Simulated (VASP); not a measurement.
# LuSb (zincblende type) (F-43m) in VASP: relaxation of cell and atoms with LDA

Aim: the relaxation of cell and atoms of LuSb (zincblende type) with LDA.

All numbers are computed with VASP 6.6.1; they aren't measurements. Logs are shortened: lines on timing, memory, paths and dates and some standing lists are left out, and cuts for length are marked.

**1. The cell of the first run**

It takes space group F-43m (No. 216, cubic). The conventional cell has a = 5.498 Å, b = 5.498 Å, c = 5.498 Å, α = 90.00°, β = 90.00°, γ = 90.00°. Within 3.1 Å of Lu (site symmetry -43m) lie 4 Sb at 2.38 Å. Within 3.1 Å of Sb (site symmetry -43m) lie 4 Lu at 2.38 Å.

**2. Relaxation of cell and atoms, LDA, target pressure 45 GPa, at which the enthalpy is minimised**

File INCAR:

```
SYSTEM = LuSb
PREC = Accurate ; ENCUT = 510
EDIFF = 1E-7 ; ISMEAR = -1
SIGMA = 0.1 ; LREAL = .FALSE.
LASPH = .TRUE. ; NELM = 300
ALGO = All ; ISIF = 3
LWAVE = .FALSE. ; LCHARG = .FALSE.
GGA = CA ; IBRION = 2
NSW = 60 ; EDIFFG = -0.005
PSTRESS = 450.0 ; GGA_COMPAT = .FALSE.
NELMIN = 4 ; ISEARCH = 1
KPAR = 4
```

File KPOINTS:

```
regular mesh
0
G
  12 12 12
  0 0 0
```

File POSCAR:

```
LuSb
1.0
    0.0000000000      2.7490754893      2.7490754893
    2.7490754893      0.0000000000      2.7490754893
    2.7490754893      2.7490754893      0.0000000000
Lu Sb
1 1
Direct
    0.0000000000      0.0000000000      0.0000000000
    0.2500000000      0.2500000000      0.2500000000
```

Potentials or basis: VASP PAW PBE potentials, release 64 (Lu, Sb).

The run is started by

```bash
> cat potpaw_PBE.64/Lu/POTCAR potpaw_PBE.64/Sb/POTCAR > POTCAR
> mpirun -np 4 vasp_std > vasp.out
```

OUTCAR:

```text
SYSTEM = LuSb
   PREC = Accurate
   ENCUT = 510
   EDIFF = 1E-7
   ISMEAR = -1
   LREAL = .FALSE.
   LASPH = .TRUE.
   NELM = 300
   ISIF = 3
   GGA = CA
   IBRION = 2
   NSW = 60
   EDIFFG = -0.005
   PSTRESS = 450.0
   NELMIN = 4

 ion  position               nearest neighbor table
   1  0.000  0.000  0.000-   2 2.38   2 2.38   2 2.38   2 2.38
   2  0.250  0.250  0.250-   1 2.38   1 2.38   1 2.38   1 2.38

  LATTYP: Found a face centered cubic cell.
 ALAT       =     5.4981509786

  Lattice vectors:

 A1 = (   0.0000000000,   2.7490754893,   2.7490754893)
 A2 = (   2.7490754893,   0.0000000000,   2.7490754893)
 A3 = (   2.7490754893,   2.7490754893,   0.0000000000)

Analysis of symmetry for initial positions (statically):
=====================================================================
 Subroutine PRICEL returns:
 Original cell was already a primitive cell.

 Routine SETGRP: Setting up the symmetry group for a
 face centered cubic supercell.

 Subroutine GETGRP returns: Found 24 space group operations
 (whereof 24 operations were pure point group operations)
 out of a pool of 48 trial point group operations.

The static configuration has the point symmetry T_d .

Analysis of symmetry for dynamics (positions and initial velocities):
=====================================================================
 Subroutine PRICEL returns:
 Original cell was already a primitive cell.

 Routine SETGRP: Setting up the symmetry group for a
 face centered cubic supercell.

 Subroutine GETGRP returns: Found 24 space group operations
 (whereof 24 operations were pure point group operations)
 out of a pool of 48 trial point group operations.

The dynamic configuration has the point symmetry T_d .

 Subroutine INISYM returns: Found 24 space group operations
 (whereof 24 operations are pure point group operations),
 and found     1 'primitive' translations

----------------------------------------------------------------------------------------

                                     Primitive cell

  volume of cell :      41.5518

  direct lattice vectors                    reciprocal lattice vectors
     0.000000000  2.749075489  2.749075489    -0.181879327  0.181879327  0.181879327
     2.749075489  0.000000000  2.749075489     0.181879327 -0.181879327  0.181879327
     2.749075489  2.749075489  0.000000000     0.181879327  0.181879327 -0.181879327

  length of vectors
     3.887779841  3.887779841  3.887779841     0.315024235  0.315024235  0.315024235

  position of ions in fractional coordinates (direct lattice)
[... 94 lines left out ...]
   ISMEAR =    -1;   SIGMA  =   0.10  broadening in eV -4-tet -1-fermi 0-gaus
   EFERMI_NEDOS =   21; number of points for ismear=-14 and -15
   IALGO  =     58    algorithm
   IMIX   =      4    mixing-type and parameters
     AMIX     =   0.40;   BMIX     =  1.00
     AMIX_MAG =   1.60;   BMIX_MAG =  1.00
  volume/ion in A,a.u.               =      20.78       140.20
  Fermi-wavevector in a.u.,A,eV,Ry     =   1.468651  2.775348 29.346890  2.156936
  Thomas-Fermi vector in A             =   2.584123
   LORBIT       =      0    0 simple, 1 ext, 2 COOP (PROOUT), +10 PAW based schemes
   GGA     = CA    functional components
   LHFCALC =     F    Hartree Fock is set to
   AEXX    =    0.0000 exact exchange contribution
   IVDW    =     0    specifies the selected vdW correction
   LEPSILON=     F    determine dielectric tensor
   LRPA    =     F    only Hartree local field effects (RPA)
 conjugate gradient relaxation of ions
 non-spin polarized calculation
  energy-cutoff  :      510.00
  volume of cell :       41.55
 maximum number of plane-waves:      1106
 NGX is ok and might be reduce to    30
   NGX = 15   NGY = 15   NGZ = 15

--------------------------------------- Ionic step        1  -------------------------------------------

 number of electron      30.0000001 magnetization

 Free energy of the ion-electron system (eV)
  ---------------------------------------------------
  ext. energy  EPLUGINS =         0.00000000
  ---------------------------------------------------
  free energy    TOTEN  =        -5.82313432 eV

  energy without entropy =       -5.81138475  energy(sigma->0) =       -5.81725953

------------------------ aborting loop because EDIFF is reached ----------------------------------------

  FORCE on cell =-STRESS in cart. coord.  units (eV):
  Direction    XX          YY          ZZ          XY          YZ          ZX
  --------------------------------------------------------------------------------------
  -------------------------------------------------------------------------------------
  Total       19.6791090     19.6791090     19.6791090     -0.0000000     -0.0000000      0.0000000
  in kB      758.7977261    758.7977261    758.7977261     -0.0000000     -0.0000000      0.0000000
  external PRESSURE =     308.7977261 kB  Pullay stress =     450.0000000 kB
[... 25 lines left out ...]
--------------------------------------- Ionic step        2  -------------------------------------------

 number of electron      30.0000024 magnetization

 E-fermi :   2.5380     XC(G=0):  -9.2460

 val. band max:        1.8164730824   @ k =   0.5000   0.5000   0.0000
 cond. band min:       3.0853779440   @ k =   0.5000   0.5000   0.0000
 fundamental gap:      1.2689048616
 Fermi energy:         2.5379966122

 k-point     1 :       0.0000    0.0000    0.0000
  band No.  band energies     occupation
      1     -53.5473      2.00000
      2     -24.4171      2.00000
      3     -24.4171      2.00000
      4     -24.4171      2.00000
      5      -6.7919      2.00000
      6      -2.5844      2.00000
[... 590 lines left out ...]
  energy  without entropy=       -8.4396888349  energy(sigma->0) =       -8.44221352

  enthalpy is  TOTEN    =         5.3046983521 eV   P V=       13.7494365528

[... ionic steps 4 to 16 ...]

--------------------------------------- Ionic step       17  -------------------------------------------

 number of electron      30.0000005 magnetization

------------------------ aborting loop because EDIFF is reached ----------------------------------------
[... 71 lines left out ...]
--------------------------------------- Ionic step       19  -------------------------------------------

 number of electron      30.0000004 magnetization

 Free energy of the ion-electron system (eV)
  ---------------------------------------------------
  ext. energy  EPLUGINS =         0.00000000
  ---------------------------------------------------
  free energy    TOTEN  =        -8.15109688 eV

  energy without entropy =       -8.14508786  energy(sigma->0) =       -8.14809237

 E-fermi :   5.1936     XC(G=0): -11.0659

 val. band max:        5.0456678920   @ k =   0.5000   0.5000   0.0000
 cond. band min:       5.2694682116   @ k =   0.5000   0.5000   0.0000
 fundamental gap:      0.2238003195
 Fermi energy:         5.1935813510

 k-point     1 :       0.0000    0.0000    0.0000
  band No.  band energies     occupation
      1     -50.0346      2.00000
      2     -21.0556      2.00000
      3     -21.0556      2.00000
      4     -21.0556      2.00000
      5      -5.4846      2.00000
      6       0.7245      2.00000
[... 552 lines left out ...]
  energy  without entropy=       -8.1450873164  energy(sigma->0) =       -8.14809210

  enthalpy is  TOTEN    =         5.2910070104 eV   P V=       13.4421038926

 reached required accuracy - stopping structural energy minimisation
```

OSZICAR:

```text
N       E                     dE             d eps       ncg     rms           ort
DAV:   1     0.135072162339E+03    0.13507E+03   -0.12787E+04  1368   0.517E+03
DAV:   2     0.521500168117E+01   -0.12986E+03   -0.12607E+03  1368   0.446E+02
DAV:   3    -0.566518982609E+01   -0.10880E+02   -0.10651E+02  1368   0.956E+01
[... 224 lines left out ...]
CGA:   2    -0.815108079447E+01   -0.25316E-04   -0.25311E-04  1368   0.268E-04   0.183E-07
CGA:   3    -0.815109155846E+01   -0.10764E-04   -0.10761E-04  1368   0.141E-04   0.120E-07
CGA:   4    -0.815109471452E+01   -0.31561E-05   -0.31560E-05  1368   0.797E-05   0.278E-08
CGA:   5    -0.815109654152E+01   -0.18270E-05   -0.18271E-05  1368   0.135E-05   0.238E-08
CGA:   6    -0.815109680677E+01   -0.26525E-06   -0.26478E-06  1368   0.316E-06  -0.940E-09
CGA:   7    -0.815109688212E+01   -0.75352E-07   -0.75572E-07  1368   0.102E-06   0.485E-09
  19 F= 0.52910070E+01 E0= 0.52940118E+01  d E =-.304075E-04
```

Wall time 3 min (4 MPI ranks of Intel Xeon Platinum 8375C at 2.90GHz (Ice Lake), shared host); peak memory 0.25 GiB.

What came out:

```
Free energy                                                : -8.1511 eV
Relaxed volume                                             : 23.93 Å³/atom
Relaxed cell                                               : a = 4.075 Å, b = 4.075 Å, c = 4.075 Å, α = 60.00°, β = 60.00°, γ = 60.00°
Space group after relaxing (to 0.1 Å)                      : F-43m (No. 216)
Energy change on relaxing (the run minimises the enthalpy) : -1164.0 meV/atom
Ionic steps                                                : 19
Pressure after relaxing                                    : 45.0 GPa
Band gap on the k mesh                                     : 0.22 eV
```

Step by step:
```csv
step,energy change (eV),largest force (eV/Å),pressure (GPa),volume (Å³)
1,0.0000,0.0000,75.88,41.55
2,-4.9566,0.0000,2.77,70.58
3,-2.6216,0.0000,41.05,48.95
4,-2.3497,0.0000,44.71,47.94
5,-2.3122,0.0000,45.22,47.80
6,-2.3126,0.0000,45.21,47.80
7,-2.3139,0.0000,45.19,47.81
8,-2.3139,0.0000,45.19,47.81
9,-2.3139,0.0000,45.19,47.81
10,-2.3140,0.0000,45.19,47.81
11,-2.3140,0.0000,45.19,47.81
12,-2.3142,0.0000,45.19,47.81
13,-2.3145,0.0000,45.18,47.81
14,-2.3151,0.0000,45.18,47.81
15,-2.3163,0.0000,45.16,47.82
16,-2.3187,0.0000,45.13,47.83
17,-2.3234,0.0000,45.06,47.84
18,-2.3330,0.0000,44.93,47.88
19,-2.3280,0.0000,45.00,47.86
```

Final structure:
```
Lu Sb
1.0
     0.00000    2.88168    2.88168
     2.88168    0.00000    2.88168
     2.88168    2.88168    0.00000
Lu Sb
1 1
Direct
  0.00000 0.00000 0.00000
  0.25000 0.25000 0.25000
```

Levels at points of the mesh, in eV from the valence-band top:
```
           k point  band 12  band 13  band 14  band 15  band 16  band 17  band 18  band 19
(0.00, 0.00, 0.00)    -4.25    -1.60    -1.60    -1.60     2.93     2.93     4.58     7.94
(0.50, 0.00, 0.00)    -4.24    -3.46    -1.18    -1.18     3.17     3.53     3.53     5.64
(0.50, 0.50, 0.00)    -4.21    -3.91     0.00     0.00     0.22     2.93     3.91     4.34
```

Caveat: the cell is relaxed towards a set pressure, so the run minimises the enthalpy, not the energy; the volume moved by over 15 % at a fixed basis, so the end points are rough; semilocal functionals underestimate gaps, and a narrow one can read as zero; the PAW data sets were made with another functional, which shifts forces and pressure a little; spin-orbit coupling is left out, which moves the levels of the heavy elements. A k mesh can miss the band edges.
